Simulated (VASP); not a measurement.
# TaRu (P-6m2) in VASP: single point with r2SCAN

Aim: the single point of TaRu with r2SCAN.

Everything below comes from runs of VASP 6.6.1. Logs are shortened: lines on timing, memory, paths and dates and some standing lists are left out, and cuts for length are marked.

## 1. The cell of the first run

The structure is hexagonal, space group P-6m2 (No. 187). The conventional cell has a = 3.727 Å, b = 3.727 Å, c = 3.010 Å, α = 90.00°, β = 90.00°, γ = 120.00°. Within 3.5 Å of Ta (site symmetry -6m2) lie 6 Ru at 2.63 Å and 2 Ta at 3.01 Å. Ru (site symmetry -6m2) has 6 Ta at 2.63 Å and 2 Ru at 3.01 Å within 3.5 Å.

## 2. Single point, r2SCAN

File POSCAR:

```
TaRu
1.0
    3.7271219994      0.0000000000      0.0000000000
   -1.8635609997      3.2277823345      0.0000000000
    0.0000000000      0.0000000000      3.0104265761
Ta Ru
1 1
Direct
    0.0000000000      0.0000000000      0.0000000000
    0.6666666667      0.3333333333      0.5000000000
```

File INCAR.step1:

```
PREC = Accurate
ENCUT = 520
ISMEAR = 0
SIGMA = 0.1
LREAL = F
LASPH = T
NELM = 60
NBANDS = 20
GGA = PE
ALGO = Normal
EDIFF = 1E-4
LWAVE = T
LCHARG = F
```

File INCAR.step2:

```
PREC = Accurate
ENCUT = 520
EDIFF = 1E-7
ISMEAR = 0
SIGMA = 0.1
LREAL = F
LASPH = T
NELM = 60
ALGO = Normal
ISIF = 2
LWAVE = F
LCHARG = F
METAGGA = R2SCAN
LMIXTAU = T
NBANDS = 20
ISTART = 1
```

File KPOINTS:

```
regular mesh
0
Gamma
  18 18 18
```

Potentials or basis: VASP PAW PBE potentials, release 64 (Ta_pv, Ru_pv).

On the command line:

```
$ cat potpaw_PBE.64/Ta_pv/POTCAR potpaw_PBE.64/Ru_pv/POTCAR > POTCAR
$ cp INCAR.step1 INCAR
$ mpirun -np 1 vasp_std > vasp.out
$ cp INCAR.step2 INCAR
$ mpirun -np 1 vasp_std > vasp.out
```

OUTCAR:

```text
PREC = Accurate
   ENCUT = 520
   EDIFF = 1E-7
   ISMEAR = 0
   LREAL = F
   LASPH = T
   NELM = 60
   ISIF = 2
   METAGGA = R2SCAN
   ISTART = 1

 ion  position               nearest neighbor table
   1  0.000  0.000  0.000-   2 2.63   2 2.63   2 2.63   2 2.63   2 2.63   2 2.63
   2  0.667  0.333  0.500-   1 2.63   1 2.63   1 2.63   1 2.63   1 2.63   1 2.63

  LATTYP: Found a hexagonal cell.
 ALAT       =     3.7271219994
 C/A-ratio  =     0.8077080859

  Lattice vectors:

 A1 = (   3.7271219994,   0.0000000000,   0.0000000000)
 A2 = (  -1.8635609997,   3.2277823345,   0.0000000000)
 A3 = (   0.0000000000,   0.0000000000,   3.0104265761)

Analysis of symmetry for initial positions (statically):
=====================================================================
 Subroutine PRICEL returns:
 Original cell was already a primitive cell.

 Routine SETGRP: Setting up the symmetry group for a
 hexagonal supercell.

 Subroutine GETGRP returns: Found 12 space group operations
 (whereof 12 operations were pure point group operations)
 out of a pool of 24 trial point group operations.

The static configuration has the point symmetry D_3h.

Analysis of symmetry for dynamics (positions and initial velocities):
=====================================================================
 Subroutine PRICEL returns:
 Original cell was already a primitive cell.

 Routine SETGRP: Setting up the symmetry group for a
 hexagonal supercell.

 Subroutine GETGRP returns: Found 12 space group operations
 (whereof 12 operations were pure point group operations)
 out of a pool of 24 trial point group operations.

The dynamic configuration has the point symmetry D_3h.

 Subroutine INISYM returns: Found 12 space group operations
 (whereof 12 operations are pure point group operations),
 and found     1 'primitive' translations

----------------------------------------------------------------------------------------

                                     Primitive cell

  volume of cell :      36.2165

  direct lattice vectors                    reciprocal lattice vectors
     3.727121999  0.000000000  0.000000000     0.268303533  0.154905117  0.000000000
    -1.863561000  3.227782335  0.000000000     0.000000000  0.309810234  0.000000000
     0.000000000  0.000000000  3.010426576     0.000000000  0.000000000  0.332178837

  length of vectors
     3.727121999  3.727121999  3.010426576     0.309810234  0.309810234  0.332178837

  position of ions in fractional coordinates (direct lattice)
     0.000000000  0.000000000  0.000000000
     0.666666667  0.333333333  0.500000000

  ion indices of the primitive-cell ions
   primitive index   ion index
                 1           1
                 2           2

----------------------------------------------------------------------------------------

 KPOINTS: regular mesh

Automatic generation of k-mesh.
 Grid dimensions read from file:
 generate k-points for:   18   18   18

 Generating k-lattice:

  Cartesian coordinates                     Fractional coordinates (reciprocal lattice)
     0.014905752  0.008605840  0.000000000     0.055555556  0.000000000  0.000000000
     0.000000000  0.017211680  0.000000000     0.000000000  0.055555556  0.000000000
     0.000000000  0.000000000  0.018454380     0.000000000  0.000000000  0.055555556

  Length of vectors
     0.017211680  0.017211680  0.018454380

  Shift w.r.t. Gamma in fractional coordinates (k-lattice)
     0.000000000  0.000000000  0.000000000

 Subroutine IBZKPT returns following result:
 ===========================================

 Found    370 irreducible k-points:

 Following reciprocal coordinates:
            Coordinates               Weight
  0.000000  0.000000  0.000000      1.000000
  0.055556  0.000000  0.000000      6.000000
  0.111111  0.000000  0.000000      6.000000
  0.166667  0.000000  0.000000      6.000000
  0.222222  0.000000  0.000000      6.000000
  0.277778  0.000000  0.000000      6.000000
[... 16 lines left out ...]
  0.333333  0.111111  0.000000     12.000000
  0.388889  0.111111  0.000000     12.000000
 [... further k-points ...]
   k-points           NKPTS =    370   k-points in BZ     NKDIM =    370   number of bands    NBANDS=     20
   number of dos      NEDOS =    301   number of ions     NIONS =      2
   total plane-waves  NPLWV =  18816
   dimension x,y,z NGX =    28 NGY =   28 NGZ =   24
   dimension x,y,z NGXF=    56 NGYF=   56 NGZF=   48
   ions per type =               1   1
   NGX,Y,Z   is equivalent  to a cutoff of  12.49, 12.49, 13.25 a.u.
   NGXF,Y,Z  is equivalent  to a cutoff of  24.98, 24.98, 26.51 a.u.
 SYSTEM =  unknown system
   PREC   = accura    normal or accurate (medium, high low for compatibility)
   ISTART =      1    job   : 0-new  1-cont  2-samecut
   ICHARG =      0    charge: 1-file 2-atom 10-const
   ISPIN  =      1    spin polarized calculation?
   LNONCOLLINEAR =      F non collinear calculations
   LSORBIT =      F    spin-orbit coupling
   LASPH  =      T    aspherical Exc in radial PAW
   ENCUT  =  520.0 eV  38.22 Ry    6.18 a.u.   6.93  6.93  5.60*2*pi/ulx,y,z
   NELM   =     60;   NELMIN=  2; NELMDL=  0     # of ELM steps
   EDIFF  = 0.1E-06   stopping-criterion for ELM
   LREAL  =      F    real-space projection
   EDIFFG = 0.1E-05   stopping-criterion for IOM
   NSW    =      0    number of steps for IOM
   IBRION =     -1    ionic relax: 0-MD 1-quasi-New 2-CG
   NFREE  =      0    steps in history (QN), initial steepest desc. (CG)
   ISIF   =      2    stress and relaxation
   ISYM   =      2    0-nonsym 1-usesym 2-fastsym
   POTIM  = 0.5000    time-step for ionic-motion
   TEBEG  =    0.0;   TEEND  =   0.0 temperature during run
   PSTRESS=    0.0 pullay stress
   NELECT =      25.0000    total number of electrons
   NUPDOWN=      -1.0000    fix difference up-down
   EMIN   =  10.00;   EMAX   =-10.00  energy-range for DOS
   EFERMI =   0.00;   METHOD = LEGACY
   ISMEAR =     0;   SIGMA  =   0.10  broadening in eV -4-tet -1-fermi 0-gaus
   EFERMI_NEDOS =   21; number of points for ismear=-14 and -15
   IALGO  =     38    algorithm
   IMIX   =      4    mixing-type and parameters
     AMIX     =   0.40;   BMIX     =  1.00
     AMIX_MAG =   1.60;   BMIX_MAG =  1.00
  volume/ion in A,a.u.               =      18.11       122.20
  Fermi-wavevector in a.u.,A,eV,Ry     =   1.446837  2.734125 28.481574  2.093337
  Thomas-Fermi vector in A             =   2.564860
   LORBIT       =      0    0 simple, 1 ext, 2 COOP (PROOUT), +10 PAW based schemes
   METAGGA = R2SCAN    functional components
   LHFCALC =     F    Hartree Fock is set to
   AEXX    =    0.0000 exact exchange contribution
   IVDW    =     0    specifies the selected vdW correction
   LEPSILON=     F    determine dielectric tensor
   LRPA    =     F    only Hartree local field effects (RPA)
 non-spin polarized calculation
 Gauss-broadening in eV      SIGMA  =   0.10
  energy-cutoff  :      520.00
  volume of cell :       36.22
 maximum number of plane-waves:       999
 NGX is ok and might be reduce to    28
   NGX = 13   NGY = 13   NGZ = 11

 number of electron      24.9999999 magnetization

 Free energy of the ion-electron system (eV)
  ---------------------------------------------------
  ext. energy  EPLUGINS =         0.00000000
  ---------------------------------------------------
  free energy    TOTEN  =       -73.80695063 eV

  energy without entropy =      -73.79691053  energy(sigma->0) =      -73.80193058

 E-fermi :   7.2414     XC(G=0): -13.2980

 val. band max:        7.2405950513   @ k =   0.1667   0.0000   0.1111
 cond. band min:       7.2447000417   @ k =   0.3333   0.2222   0.1111
 fundamental gap:      0.0041049904
 Fermi energy:         7.2414207783

 k-point     1 :       0.0000    0.0000    0.0000
  band No.  band energies     occupation
      1     -36.4633      2.00000
      2     -36.4633      2.00000
      3     -36.4276      2.00000
      4     -28.5795      2.00000
      5     -28.5795      2.00000
      6     -28.2827      2.00000
[... 12 lines left out ...]
     19      18.1028      0.00000
     20      18.7664      0.00000

 k-point     2 :       0.0556    0.0000    0.0000
  band No.  band energies     occupation
      1     -36.4638      2.00000
      2     -36.4636      2.00000
      3     -36.4272      2.00000
      4     -28.5825      2.00000
      5     -28.5794      2.00000
      6     -28.2835      2.00000
[... 12 lines left out ...]
     19      18.1025      0.00000
     20      18.9354      0.00000

 k-point     3 :       0.1111    0.0000    0.0000
  band No.  band energies     occupation
      1     -36.4653      2.00000
      2     -36.4646      2.00000
      3     -36.4260      2.00000
      4     -28.5911      2.00000
      5     -28.5790      2.00000
      6     -28.2858      2.00000
[... 12 lines left out ...]
     19      18.0981      0.00000
     20      18.4104      0.00000

 k-point     4 :       0.1667    0.0000    0.0000
  band No.  band energies     occupation
      1     -36.4675      2.00000
      2     -36.4661      2.00000
      3     -36.4242      2.00000
      4     -28.6043      2.00000
      5     -28.5785      2.00000
      6     -28.2893      2.00000
[... 12 lines left out ...]
     19      17.1560      0.00000
     20      18.0251      0.00000

 k-point     5 :       0.2222    0.0000    0.0000
  band No.  band energies     occupation
      1     -36.4702      2.00000
      2     -36.4679      2.00000
      3     -36.4219      2.00000
      4     -28.6203      2.00000
      5     -28.5778      2.00000
      6     -28.2935      2.00000
[... 12 lines left out ...]
     19      16.8205      0.00000
     20      16.9155      0.00000

 k-point     6 :       0.2778    0.0000    0.0000
  band No.  band energies     occupation
      1     -36.4731      2.00000
      2     -36.4699      2.00000
      3     -36.4195      2.00000
      4     -28.6372      2.00000
      5     -28.5771      2.00000
      6     -28.2981      2.00000
[... 12 lines left out ...]
     19      15.8014      0.00000
     20      16.8202      0.00000

 k-point     7 :       0.3333    0.0000    0.0000
  band No.  band energies     occupation
      1     -36.4758      2.00000
      2     -36.4717      2.00000
      3     -36.4173      2.00000
      4     -28.6530      2.00000
      5     -28.5765      2.00000
      6     -28.3023      2.00000
[... 12 lines left out ...]
     19      14.7303      0.00000
     20      16.8201      0.00000
[... 277 lines left out ...]
 k-point    20 :       0.1667    0.1111    0.0000
  band No.  band energies     occupation
      1     -36.4739      2.00000
      2     -36.4660      2.00000
      3     -36.4211      2.00000
      4     -28.6248      2.00000
      5     -28.5793      2.00000
      6     -28.2952      2.00000
[... 12 lines left out ...]
     19      16.2936      0.00000
     20      16.8213      0.00000

 k-point    21 :       0.2222    0.1111    0.0000
  band No.  band energies     occupation
      1     -36.4779      2.00000
      2     -36.4666      2.00000
      3     -36.4188      2.00000
      4     -28.6396      2.00000
      5     -28.5797      2.00000
      6     -28.2995      2.00000
[... 12 lines left out ...]
     19      15.3433      0.00000
     20      16.8205      0.00000

 k-point    22 :       0.2778    0.1111    0.0000
  band No.  band energies     occupation
      1     -36.4816      2.00000
      2     -36.4671      2.00000
      3     -36.4167      2.00000
      4     -28.6534      2.00000
      5     -28.5800      2.00000
      6     -28.3035      2.00000
[... 12 lines left out ...]
     19      14.4044      0.00000
     20      16.8204      0.00000

 k-point    23 :       0.3333    0.1111    0.0000
  band No.  band energies     occupation
      1     -36.4847      2.00000
      2     -36.4676      2.00000
      3     -36.4149      2.00000
      4     -28.6646      2.00000
      5     -28.5804      2.00000
      6     -28.3067      2.00000
[... 12 lines left out ...]
     19      13.5324      0.00000
     20      16.8203      0.00000

 k-point    24 :       0.3889    0.1111    0.0000
  band No.  band energies     occupation
      1     -36.4867      2.00000
      2     -36.4678      2.00000
      3     -36.4138      2.00000
      4     -28.6719      2.00000
      5     -28.5806      2.00000
      6     -28.3089      2.00000
[... 12 lines left out ...]
     19      12.8346      0.00000
     20      16.8203      0.00000

 [... further k-points ...]
[... 5 lines left out ...]
  --------------------------------------------------------------------------------------
  -------------------------------------------------------------------------------------
  Total        0.1981944      0.1981944      0.1916900      0.0000000     -0.0000000      0.0000000
  in kB        8.7679111      8.7679111      8.4801636      0.0000000     -0.0000000      0.0000000
  external PRESSURE =       8.6719953 kB  Pullay stress =       0.0000000 kB

 VOLUME and BASIS-vectors are now :
 -----------------------------------------------------------------------------
  energy-cutoff  :      520.00
  volume of cell :       36.22
      direct lattice vectors                 reciprocal lattice vectors
     3.727121999  0.000000000  0.000000000     0.268303533  0.154905117  0.000000000
    -1.863561000  3.227782335  0.000000000     0.000000000  0.309810234  0.000000000
     0.000000000  0.000000000  3.010426576     0.000000000  0.000000000  0.332178837

 POSITION                                       TOTAL-FORCE (eV/Angst)
 -----------------------------------------------------------------------------------
      0.00000      0.00000      0.00000         0.000000     -0.000000      0.000000
      1.86356      1.07593      1.50521         0.000000      0.000000      0.000000
 -----------------------------------------------------------------------------------
    total drift:                               -0.000001      0.000000      0.000000

  FREE ENERGIE OF THE ION-ELECTRON SYSTEM (eV)
  ---------------------------------------------------
  free  energy   TOTEN  =       -73.8069506346 eV

  energy  without entropy=      -73.7969105281  energy(sigma->0) =      -73.80193058
```

It took 12 min on 1 thread of Intel Xeon Platinum 8488C (Sapphire Rapids), shared host; peak memory 0.38 GiB.

Results:

```
Free energy : -73.8070 eV
Pressure    : 0.9 GPa
```

Caveat: the PAW data sets were made with another functional, which shifts forces and pressure a little; spin-orbit coupling is left out, which moves the levels of the heavy elements.
